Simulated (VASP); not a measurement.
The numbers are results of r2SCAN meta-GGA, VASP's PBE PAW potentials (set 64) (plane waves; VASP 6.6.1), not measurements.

The input files of a VASP run:

**POSCAR**
```
TiS2
1
    1.7145058164    -2.9696115619    -0.0000000000
    1.7145058164     2.9696115619     0.0000000000
    0.0000000000     0.0000000000     5.9109388833
Ti S
1 2
Direct
  0.0000000000   0.0000000000   0.0000000000
  0.3333330000   0.6666670000   0.2368709398
  0.6666670000   0.3333330000   0.7631290602
```

INCAR:
```
SYSTEM = TiS2
PREC = Accurate
ENCUT = 400
EDIFF = 1E-6
NELM = 100
ALGO = Normal
LREAL = .FALSE.
LASPH = .TRUE.
ISMEAR = 0
SIGMA = 0.05
METAGGA = R2SCAN
LMIXTAU = .TRUE.
LMAXMIX = 4
LWAVE = .FALSE.
LCHARG = .FALSE.
IBRION = 2
ISIF = 3
NSW = 60
EDIFFG = -0.02
```

**KPOINTS**
```
Automatic
0
G
  7 7 4
0 0 0
```

POTCAR, in this order: Ti_sv S (PBE.64 set). Program: vasp_std.

Output of the run:

OSZICAR:
```
       N       E                     dE             d eps       ncg     rms          rms(c)
DAV:   1     0.175088709171E+03    0.17509E+03   -0.10557E+04   896   0.126E+03
DAV:   2    -0.236907222131E+02   -0.19878E+03   -0.19686E+03  1000   0.356E+02
DAV:   3    -0.422935489413E+02   -0.18603E+02   -0.18143E+02  1480   0.102E+02
DAV:   4    -0.427732538664E+02   -0.47970E+00   -0.47939E+00  1184   0.170E+01
DAV:   5    -0.427983487520E+02   -0.25095E-01   -0.25093E-01  1464   0.307E+00    0.155E+01
DAV:   6    -0.359670180549E+02    0.68313E+01   -0.35467E+01  1152   0.622E+01    0.962E+00
DAV:   7    -0.336001457298E+02    0.23669E+01   -0.12729E+01  1232   0.252E+01    0.595E+00
DAV:   8    -0.329159451070E+02    0.68420E+00   -0.40131E+00  1184   0.158E+01    0.315E+00
DAV:   9    -0.334007231430E+02   -0.48478E+00   -0.94128E-01   896   0.824E+00    0.116E+00
DAV:  10    -0.334139567903E+02   -0.13234E-01   -0.44532E-01  1024   0.603E+00    0.400E-01
DAV:  11    -0.334622573328E+02   -0.48301E-01   -0.94825E-02  1024   0.263E+00    0.364E-01
DAV:  12    -0.334705501929E+02   -0.82929E-02   -0.13450E-02   912   0.115E+00    0.212E-01
DAV:  13    -0.334717199527E+02   -0.11698E-02   -0.61484E-03  1064   0.864E-01    0.650E-02
DAV:  14    -0.334725512173E+02   -0.83126E-03   -0.72088E-04  1016   0.331E-01    0.450E-02
DAV:  15    -0.334727701485E+02   -0.21893E-03   -0.75609E-04  1200   0.264E-01    0.226E-02
DAV:  16    -0.334727964126E+02   -0.26264E-04   -0.17220E-04  1072   0.128E-01    0.125E-02
DAV:  17    -0.334728063904E+02   -0.99778E-05   -0.87844E-06   968   0.330E-02    0.715E-03
DAV:  18    -0.334728130207E+02   -0.66303E-05   -0.53195E-06  1048   0.248E-02    0.202E-03
DAV:  19    -0.334728170623E+02   -0.40416E-05   -0.50053E-07   576   0.799E-03    0.116E-03
DAV:  20    -0.334728157500E+02    0.13124E-05   -0.16445E-07   544   0.422E-03    0.850E-04
DAV:  21    -0.334728163168E+02   -0.56687E-06   -0.12132E-07   528   0.355E-03
   1 F= -.33472816E+02 E0= -.33472816E+02  d E =-.334728E+02
```

File OUTCAR:
```
------------------------ aborting loop because EDIFF is reached ----------------------------------------
  FORCE on cell =-STRESS in cart. coord.  units (eV):
  Direction    XX          YY          ZZ          XY          YZ          ZX
  --------------------------------------------------------------------------------------
  Total       -0.0046000     -0.0046000      0.0011888      0.0000000      0.0000000      0.0000000
  in kB       -0.1224445     -0.1224445      0.0316453      0.0000000      0.0000000      0.0000000
  external PRESSURE =      -0.0710812 kB  Pullay stress =       0.0000000 kB
  volume of cell :       60.19
      direct lattice vectors                 reciprocal lattice vectors
     1.714505816 -2.969611562  0.000000000     0.291629224 -0.168372189  0.000000000
     1.714505816  2.969611562  0.000000000     0.291629224  0.168372189  0.000000000
     0.000000000  0.000000000  5.910938883     0.000000000  0.000000000  0.169177862
 POSITION                                       TOTAL-FORCE (eV/Angst)
 -----------------------------------------------------------------------------------
      0.00000      0.00000      0.00000        -0.000000      0.000000      0.000000
      1.71451      0.98987      1.40013        -0.000000     -0.000000      0.000347
      1.71451     -0.98987      4.51081         0.000000      0.000000     -0.000347
 -----------------------------------------------------------------------------------
    total drift:                                0.000000      0.000000      0.000000
  FREE ENERGIE OF THE ION-ELECTRON SYSTEM (eV)
  ---------------------------------------------------
  free  energy   TOTEN  =       -33.4728163168 eV

  energy  without entropy=      -33.4728160765  energy(sigma->0) =      -33.47281620

 reached required accuracy - stopping structural energy minimisation
```
(Selected blocks of OUTCAR.)

The compound is TiS2 in the 1T layered structure. It was relaxed first. The start is the result of an earlier pass.
